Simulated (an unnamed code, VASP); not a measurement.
## Cross-check of Zr3MoCSe2 (Zr/MoSe2/ZrC) between VASP and the unnamed code

Wanted: the spread between two codes on one cell, functional and k mesh. The structure shown is the end of the VASP relaxation below.

Calculated with the unnamed code; plane waves, with VASP 6.6.1 beside it; single point at PBE.

## Step 1: Set-up

The cell holds 14 atoms: 6 Zr, 4 Se, 2 Mo and 2 C. Cell: a = 3.230 Å, b = 3.230 Å, c = 43.527 Å, α = 90.0°, β = 90.0°, γ = 120.0°. It derives from  (Zr/MoSe2/ZrC). Vacuum lies along c.

Coordinates:

```xyz
14
Lattice="3.2300 0.0000 0.0000 -1.6150 2.7973 0.0000 0.0000 0.0000 43.5268" Properties=species:S:1:pos:R:3
Zr    0.0000    1.8648    7.9319
Zr    0.0000    0.0000   10.3743
Zr    0.0000    1.8648   13.0207
Zr    0.0000    0.0000   15.5611
Zr    1.6150    0.9324   31.6540
Zr    0.0000    1.8648   34.4248
Se    0.0000    0.0000   18.3575
Se    0.0000    0.0000   21.7909
Se    1.6150    0.9324   25.3902
Se    1.6150    0.9324   28.8263
Mo    1.6150    0.9324   20.0929
Mo    0.0000    1.8648   27.0943
C     0.0000    0.0000   32.7324
C     1.6150    0.9324   35.3857
```

## Step 2: VASP: relaxation, PBE

This run makes the geometry at which the two programs are then compared.

Lines of VASP's logs that name or quote its potential files are left out.

Contents of INCAR:

```
SYSTEM = Zr3MoCSe2
PREC = Normal
ENCUT = 400
EDIFF = 1E-05
NELM = 120
ISMEAR = -1
SIGMA = 0.1
LREAL = Auto
ALGO = Fast
GGA = PE
NBANDS = 72
LORBIT = 11
LWAVE = .FALSE.
LCHARG = .FALSE.
KPAR = 4
IBRION = 1
NSW = 60
ISIF = 2
EDIFFG = -0.03
POTIM = 0.3
MAXMIX = 40
IDIPOL = 3
LDIPOL = .TRUE.
DIPOL = 0.5 0.5 0.529
```

Contents of POSCAR:

```
Zr3MoCSe2
1.0
    3.2300000000      0.0000000000      0.0000000000
   -1.6150000000      2.7972620542      0.0000000000
    0.0000000000      0.0000000000     43.5267839206
Zr Se Mo C
6 4 2 2
Direct
    0.3333333300      0.6666666700      0.1821170604
    0.0000000000      0.0000000000      0.2382932222
    0.3333333300      0.6666666700      0.2992145227
    0.0000000000      0.0000000000      0.3576178529
    0.6666666700      0.3333333300      0.7272098118
    0.3333333300      0.6666666700      0.7908215870
    0.0000000000      0.0000000000      0.4219067312
    0.0000000000      0.0000000000      0.5007655801
    0.6666666700      0.3333333300      0.5832658135
    0.6666666700      0.3333333300      0.6621417593
    0.6666666700      0.3333333300      0.4617216977
    0.3333333300      0.6666666700      0.6223944384
    0.0000000000      0.0000000000      0.7519971600
    0.6666666700      0.3333333300      0.8129090544
```

Contents of KPOINTS:

```
Automatic mesh
0
Gamma
9 9 1
0 0 0
```

PAW data sets: Zr_sv, Se, Mo and C (PBE family, release 64).

Command:

```bash
mpirun -np 4 vasp_std
```

Numbers of over 12 decimals in the logs are rounded to 6 here.

Output:

```text
[banner, memory and clock lines left out]
running    4 mpi-ranks, on    1 nodes
 distrk:  each k-point on    1 cores,    4 groups
 distr:  one band on    1 cores,    1 groups

 POSCAR found type information on POSCAR ZrSeMoC
 POSCAR found :  4 types and      14 ions
 LDA part: xc-table for (Slater+PW92), standard interpolation
 POSCAR, INCAR and KPOINTS ok, starting setup
 FFT: planning ... GRIDC
 FFT: planning ... GRID_SOFT
 FFT: planning ... GRID
 WAVECAR not read
 entering main loop
       N       E                     dE             d eps       ncg     rms          rms(c)
DAV:   1     0.944083426149E+03    0.94408E+03   -0.50640E+04  1944   0.121E+03
DAV:   2    -0.120702676046E+02   -0.95615E+03   -0.92673E+03  2000   0.369E+02
DAV:   3    -0.111110294426E+03   -0.99040E+02   -0.96729E+02  2744   0.899E+01
DAV:   4    -0.121681795575E+03   -0.10572E+02   -0.10511E+02  2928   0.263E+01
DAV:   5    -0.122879479596E+03   -0.11977E+01   -0.11971E+01  2512   0.658E+00    0.492E+01
RMM:   6    -0.109489074755E+04   -0.97201E+03   -0.22471E+02  2553   0.454E+01    0.475E+01
RMM:   7    -0.969153460688E+03    0.12574E+03   -0.38472E+02  2520   0.496E+01    0.363E+01
RMM:   8    -0.438698943031E+03    0.53045E+03   -0.11528E+02  2477   0.248E+01    0.386E+01
RMM:   9    -0.357801677046E+03    0.80897E+02   -0.57430E+01  2225   0.160E+01    0.308E+01
RMM:  10    -0.969794481956E+03   -0.61199E+03   -0.27106E+02  2438   0.306E+01    0.347E+01
[... 100 further cycles ...]
RMM: 111    -0.108272316147E+03   -0.34123E+00   -0.69915E-01  3130   0.140E+00    0.586E+00
RMM: 112    -0.108023906886E+03    0.24841E+00   -0.21580E-01  3020   0.829E-01    0.535E+00
RMM: 113    -0.107965465947E+03    0.58441E-01   -0.10245E-01  2970   0.536E-01    0.500E+00
RMM: 114    -0.108105284635E+03   -0.13982E+00   -0.17321E-01  3076   0.809E-01    0.569E+00
RMM: 115    -0.107588195613E+03    0.51709E+00   -0.16362E-01  3080   0.836E-01    0.426E+00
RMM: 116    -0.107256489883E+03    0.33171E+00   -0.23482E-01  3090   0.962E-01    0.330E+00
RMM: 117    -0.107104558973E+03    0.15193E+00   -0.20006E-01  2948   0.659E-01    0.271E+00
RMM: 118    -0.107041232279E+03    0.63327E-01   -0.82006E-02  2886   0.465E-01    0.281E+00
RMM: 119    -0.106942449578E+03    0.98783E-01   -0.84081E-02  2862   0.393E-01    0.238E+00
RMM: 120    -0.106925714132E+03    0.16735E-01   -0.47806E-02  2832   0.314E-01
|                                                                             |
|           W    W    AA    RRRRR   N    N  II  N    N   GGGG   !!!           |
|           W    W   A  A   R    R  NN   N  II  NN   N  G    G  !!!           |
|           W    W  A    A  R    R  N N  N  II  N N  N  G       !!!           |
|           W WW W  AAAAAA  RRRRR   N  N N  II  N  N N  G  GGG   !            |
|           WW  WW  A    A  R   R   N   NN  II  N   NN  G    G                |
|           W    W  A    A  R    R  N    N  II  N    N   GGGG   !!!           |
|                                                                             |
|     The electronic self-consistency was not achieved in the given           |
|     number of steps (NELM). The forces and other quantities evaluated       |
|     might not be reliable so examine the results carefully. If you find     |
|     spurious results, we suggest increasing NELM, if you were close to      |
|     convergence or switching to a different ALGO or adjusting the           |
|     density mixing parameters otherwise.                                    |
|                                                                             |

   1 F= -.10692571E+03 E0= -.10676220E+03  d E =-.106926E+03
[...]
WARNING in EDDRMM: call to ZHEGV failed, returncode =   6  3     14
[...]
WARNING in EDDRMM: call to ZHEGV failed, returncode =   8  4     18
[... from here on, the cycles between the ionic steps are left out ...]
   2 F= -.10664018E+03 E0= -.10644576E+03  d E =0.285539E+00
   3 F= -.10664764E+03 E0= -.10645249E+03  d E =-.746277E-02
   4 F= -.10664982E+03 E0= -.10645405E+03  d E =-.218020E-02
[...]
WARNING in EDDRMM: call to ZHEGV failed, returncode =   8  4     14
   5 F= -.10665220E+03 E0= -.10645518E+03  d E =-.238306E-02
   6 F= -.10665236E+03 E0= -.10645542E+03  d E =-.156572E-03
 BRION: g(F)=  0.115E-03 g(S)=  0.000E+00 retain N=  2 mean eig= 1.91
 eig:   1.982  1.843
 bond charge predicted
       N       E                     dE             d eps       ncg     rms          rms(c)
DAV:   1    -0.106652467621E+03   -0.10287E-03   -0.21004E-02  1872   0.594E-01    0.309E-02
RMM:   2    -0.106652500193E+03   -0.32572E-04   -0.41764E-04  1890   0.867E-02    0.993E-03
RMM:   3    -0.106652509896E+03   -0.97031E-05   -0.82132E-05  1891   0.272E-02
   7 F= -.10665251E+03 E0= -.10645543E+03  d E =-.152226E-03
 BRION: g(F)=  0.799E-04 g(S)=  0.000E+00 retain N=  3 mean eig= 1.97
 eig:   1.853  2.031  2.031
 reached required accuracy - stopping structural energy minimisation
```

Parts of OUTCAR (step 2):

```text
ion  position               nearest neighbor table
   1  0.333  0.667  0.182-   2 3.08   2 3.08   2 3.08
   2  0.000  0.000  0.238-   1 3.08   1 3.08   1 3.08   3 3.24   3 3.24   3 3.24
   3  0.333  0.667  0.299-   4 3.15   4 3.15   4 3.15   2 3.24   2 3.24   2 3.24
   4  0.000  0.000  0.358-   7 2.80   3 3.15   3 3.15   3 3.15
   5  0.667  0.333  0.727-  13 2.15  13 2.15  13 2.15  10 2.83   6 3.34   6 3.34   6 3.34
   6  0.333  0.667  0.791-  14 2.10  14 2.10  14 2.10  13 2.52  13 2.52  13 2.52   5 3.34   5 3.34
                             5 3.34
   7  0.000  0.000  0.422-  11 2.55  11 2.55  11 2.55   4 2.80
   8  0.000  0.000  0.501-  11 2.52  11 2.52  11 2.52
   9  0.667  0.333  0.583-  12 2.53  12 2.53  12 2.53
  10  0.667  0.333  0.662-  12 2.54  12 2.54  12 2.54   5 2.83
  11  0.667  0.333  0.462-   8 2.52   8 2.52   8 2.52   7 2.55   7 2.55   7 2.55
  12  0.333  0.667  0.622-   9 2.53   9 2.53   9 2.53  10 2.54  10 2.54  10 2.54
  13  0.000  0.000  0.752-   5 2.15   5 2.15   5 2.15   6 2.52   6 2.52   6 2.52
  14  0.667  0.333  0.813-   6 2.10   6 2.10   6 2.10

  LATTYP: Found a hexagonal cell.
 ALAT       =     3.2300000000
 C/A-ratio  =    13.4757844955

 Subroutine GETGRP returns: Found  6 space group operations
 (whereof  6 operations were pure point group operations)

The static configuration has the point symmetry C_3v.

 Found     12 irreducible k-points:

   k-points           NKPTS =     12   k-points in BZ     NKDIM =     12   number of bands    NBANDS=     72

   dimension x,y,z NGX =    16 NGY =   16 NGZ =  216
   dimension x,y,z NGXF=    32 NGYF=   32 NGZF=  432

   ENCUT  =  400.0 eV  29.40 Ry    5.42 a.u.   5.27  5.27 70.98*2*pi/ulx,y,z

   NELECT =     116.0000    total number of electrons

 k-points in reciprocal lattice and weights: Automatic mesh
   0.00000000  0.00000000  0.00000000       0.012
   0.11111111  0.00000000  0.00000000       0.074
   0.22222222  0.00000000  0.00000000       0.074
   0.33333333  0.00000000  0.00000000       0.074
   0.44444444  0.00000000  0.00000000       0.074
   0.11111111  0.11111111  0.00000000       0.074
   0.22222222  0.11111111  0.00000000       0.148
   0.33333333  0.11111111  0.00000000       0.148
   0.44444444  0.11111111  0.00000000       0.074
   0.22222222  0.22222222  0.00000000       0.074
   0.33333333  0.22222222  0.00000000       0.148
   0.33333333  0.33333333  0.00000000       0.025

 dipolmoment           0.000000      0.000000      0.118450 electrons x Angstroem

 average (electrostatic) potential at core
       1 -80.4920       2 -80.1302       3 -80.1519       4 -80.4162       5 -79.8369
       6 -78.6361       7 -55.9625       8 -55.6516       9 -55.7561      10 -56.1158
      11 -40.7695      12 -40.8966      13 -50.6275      14 -50.1476

 E-fermi :   3.3471

 k-point     1 :       0.0000    0.0000    0.0000
  band No.  band energies     occupation
    ...
     51       1.5465      2.00000
     52       2.0935      1.99999
     53       2.2650      1.99996
     54       2.2652      1.99996
     55       3.1979      1.63260
     56       3.9071      0.00737
     57       3.9826      0.00347
     58       4.1125      0.00095
     59       4.1125      0.00095
     60       4.2091      0.00036
    ...

 k-point     2 :       0.1111    0.0000    0.0000
  band No.  band energies     occupation
    ...
     51       1.4972      2.00000
     52       2.1027      1.99999
     53       2.1981      1.99998
     54       2.3880      1.99986
     55       3.0085      1.93455
     56       3.4721      0.44540
     57       3.6467      0.09518
     58       3.8522      0.01272
     59       3.8853      0.00916
     60       4.1829      0.00047
    ...

 k-point     3 :       0.2222    0.0000    0.0000
  band No.  band energies     occupation
    ...
     56       2.7868      1.99265
     57       2.9927      1.94380
     58       3.2375      1.49901
     59       3.3628      0.92154
     60       3.4197      0.65222
     61       3.7692      0.02894
     62       4.1747      0.00051
     63       4.2323      0.00029
     64       4.3950      0.00006
     65       4.5869      0.00001
    ...

  Total       11.3761120     11.3761120     -0.0151898     -0.0000000      0.0000000      0.0000000
  in kB       46.3459924     46.3459924     -0.0618828     -0.0000000      0.0000000      0.0000000
  external PRESSURE =      30.8767007 kB  Pullay stress =       0.0000000 kB

  energy-cutoff  :      400.00
  volume of cell :      393.27
      direct lattice vectors                 reciprocal lattice vectors
     3.230000000  0.000000000  0.000000000     0.309597523  0.178746213  0.000000000
    -1.615000000  2.797262054  0.000000000     0.000000000  0.357492427  0.000000000
     0.000000000  0.000000000 43.526783921     0.000000000  0.000000000  0.022974360

 POSITION                                       TOTAL-FORCE (eV/Angst)
 -----------------------------------------------------------------------------------
     -0.00000      1.86484      7.93187        -0.000000      0.000000     -0.028927
      0.00000     -0.00000     10.37427         0.000000      0.000000     -0.016459
     -0.00000      1.86484     13.02068        -0.000000     -0.000000      0.012675
      0.00000     -0.00000     15.56106         0.000000      0.000000      0.010541
      1.61500      0.93242     31.65396        -0.000000     -0.000000     -0.000055
     -0.00000      1.86484     34.42475         0.000000      0.000000     -0.016613
      0.00000     -0.00000     18.35752         0.000000      0.000000     -0.005505
      0.00000     -0.00000     21.79095         0.000000      0.000000     -0.006619
      1.61500      0.93242     25.39020        -0.000000      0.000000      0.017841
      1.61500      0.93242     28.82630         0.000000     -0.000000      0.012403
      1.61500      0.93242     20.09291         0.000000      0.000000      0.008955
     -0.00000      1.86484     27.09434         0.000000      0.000000      0.020615
      0.00000     -0.00000     32.73236         0.000000      0.000000     -0.001718
      1.61500      0.93242     35.38572         0.000000      0.000000     -0.007131
 -----------------------------------------------------------------------------------
    total drift:                                0.000074     -0.000021     -0.005917

  FREE ENERGIE OF THE ION-ELECTRON SYSTEM (eV)
  ---------------------------------------------------
  free  energy   TOTEN  =      -106.6525098964 eV

  energy  without entropy=     -106.2583572653  energy(sigma->0) =     -106.45543358

 reached required accuracy - stopping structural energy minimisation

 vacuum level on the upper side and lower side of the slab         9.563         7.140

 total charge
# of ion       s       p       d       tot
------------------------------------------
    1        2.244   5.931   1.644   9.819
    2        2.235   5.962   1.639   9.836
    3        2.231   5.961   1.623   9.815
    4        2.225   5.948   1.629   9.802
    5        2.212   6.004   1.829  10.045
    6        2.195   6.033   1.875  10.103
    7        1.468   2.342   0.078   3.887
    8        1.481   2.325   0.065   3.871
    9        1.482   2.320   0.065   3.867
   10        1.462   2.356   0.076   3.893
   11        0.383   0.521   4.410   5.314
   12        0.383   0.520   4.406   5.309
   13        0.904   1.507   0.000   2.411
   14        0.966   1.398   0.000   2.365
--------------------------------------------------
tot         21.871  49.128  19.337  90.336

[... 3 further parts left out ...]
```

CONTCAR:

```
Zr3MoCSe2
   1.00000000000000
     3.2300000000000000    0.0000000000000000    0.0000000000000000
    -1.6150000000000000    2.7972620542000000    0.0000000000000000
     0.0000000000000000    0.0000000000000000   43.5267839206000033
  Zr              Se              Mo              C
     6     4     2     2
Direct
     0.3333333300000021    0.6666666699999979    0.1822296593734184
     0.0000000000000000   -0.0000000000000000    0.2383423028428500
     0.3333333300000021    0.6666666699999979    0.2991418439589827
     0.0000000000000000   -0.0000000000000000    0.3575053931354907
     0.6666666699999979    0.3333333300000021    0.7272294310871616
     0.3333333300000021    0.6666666699999979    0.7908866862035279
     0.0000000000000000   -0.0000000000000000    0.4217522785806581
    -0.0000000000000000   -0.0000000000000000    0.5006330228691098
     0.6666666699999979    0.3333333300000021    0.5833235536146427
     0.6666666699999979    0.3333333300000021    0.6622658412807421
     0.6666666699999979    0.3333333300000021    0.4616217402471445
     0.3333333300000021    0.6666666699999979    0.6224750943353068
     0.0000000000000000   -0.0000000000000000    0.7520050898648263
     0.6666666699999979    0.3333333300000021    0.8129643542061439
```

This run has no spin polarisation, so a moment on Mo, if there is one, isn't seen. LASPH is off, so gradient terms of the non-spherical density inside the spheres are left out; for open d or f shells this can shift gaps and moments. The data set Mo keeps the semicore shell frozen, which is cheaper and a little less accurate. The run keeps the 6 symmetry operations of its start, so it cannot find a distortion of lower symmetry.

(Continued in part 2 of 2.)

[Lines on the potential files, build, host, timing and source positions are cut from VASP's logs without a mark.]

[Logs are printed without paths, hosts, clocks, repeated set-up lines and the standing remarks that a program may print on its own settings, such as how far it seeks lower states.]

[Hosts, paths, dates, database ids (printed as entryN), source tags and the programs' standing remarks are cut or masked in the printed files.]
